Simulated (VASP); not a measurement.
A convergence study with VASP on SnTe (rock salt): a few settings are varied, all else stays as given below, so the limit is that of these other settings. The cell's lengths are 1 % over those of the tabulated start and one atom is moved, so it is off equilibrium.

```xyz
2
Lattice="0.0000 3.1916 3.1916 3.1916 0.0000 3.1916 3.1916 3.1916 0.0000" Properties=species:S:1:pos:R:3 pbc="T T T"
Sn     0.0000     0.0000     0.0000
Te     3.2522     3.1916     3.1916
```

Method: PBE GGA, VASP's PBE PAW potentials (set 64) (plane waves; VASP). The last row used: 550 eV cut-off, 6×6×6 Γ-centred mesh, Gaussian smearing of 0.050 eV, potentials Sn_d Te.

| setting | E (eV/atom) | pressure (GPa) | largest force (eV/Å) | electronic steps |
|---|---|---|---|---|
| ALGO = Normal, EDIFF = 1E-2 | -3.7822 | 3.19 | 0.046 | 7 |
| ALGO = Normal, EDIFF = 1E-3 | -3.7824 | 0.36 | 0.045 | 8 |
| ALGO = Normal, EDIFF = 1E-4 | -3.7825 | 0.63 | 0.046 | 10 |
| ALGO = Normal, EDIFF = 1E-5 | -3.7825 | 0.51 | 0.046 | 11 |
| ALGO = Normal, EDIFF = 1E-6 | -3.7825 | 0.52 | 0.046 | 12 |
| ALGO = Normal, EDIFF = 1E-7 | -3.7825 | 0.55 | 0.046 | 14 |
| ALGO = Normal, EDIFF = 1E-8 | -3.7825 | 0.55 | 0.046 | 17 |
| ALGO = Normal, EDIFF = 1E-9 | -3.7825 | 0.55 | 0.046 | 19 |
| ALGO = Fast, EDIFF = 1E-2 | -3.7825 | 3.39 | 0.056 | 7 |
| ALGO = Fast, EDIFF = 1E-3 | -3.7824 | -0.36 | 0.051 | 8 |
| ALGO = Fast, EDIFF = 1E-4 | -3.7825 | 0.61 | 0.047 | 10 |
| ALGO = Fast, EDIFF = 1E-5 | -3.7825 | 0.55 | 0.046 | 11 |
| ALGO = Fast, EDIFF = 1E-6 | -3.7825 | 0.52 | 0.046 | 12 |
| ALGO = Fast, EDIFF = 1E-7 | -3.7825 | 0.55 | 0.046 | 14 |
| ALGO = Fast, EDIFF = 1E-8 | -3.7825 | 0.55 | 0.046 | 17 |
| ALGO = Fast, EDIFF = 1E-9 | -3.7825 | 0.55 | 0.046 | 18 |
| ALGO = All, EDIFF = 1E-2 | -3.7820 | 1.27 | 0.046 | 9 |
| ALGO = All, EDIFF = 1E-3 | -3.7823 | 0.59 | 0.047 | 10 |
| ALGO = All, EDIFF = 1E-4 | -3.7825 | 0.59 | 0.046 | 12 |
| ALGO = All, EDIFF = 1E-5 | -3.7825 | 0.56 | 0.046 | 13 |
| ALGO = All, EDIFF = 1E-6 | -3.7825 | 0.58 | 0.046 | 15 |
| ALGO = All, EDIFF = 1E-7 | -3.7825 | 0.55 | 0.046 | 18 |
| ALGO = All, EDIFF = 1E-8 | -3.7825 | 0.55 | 0.046 | 22 |
| ALGO = All, EDIFF = 1E-9 | -3.7825 | 0.55 | 0.046 | 28 |

Left out are rungs that failed or repeat a setting and relaxations that didn't move; long series are thinned to 24 rows.

The compound is SnTe in the rock salt structure, which distorts at low temperature. The cell was not relaxed at this level, it is distorted from the ideal structure.
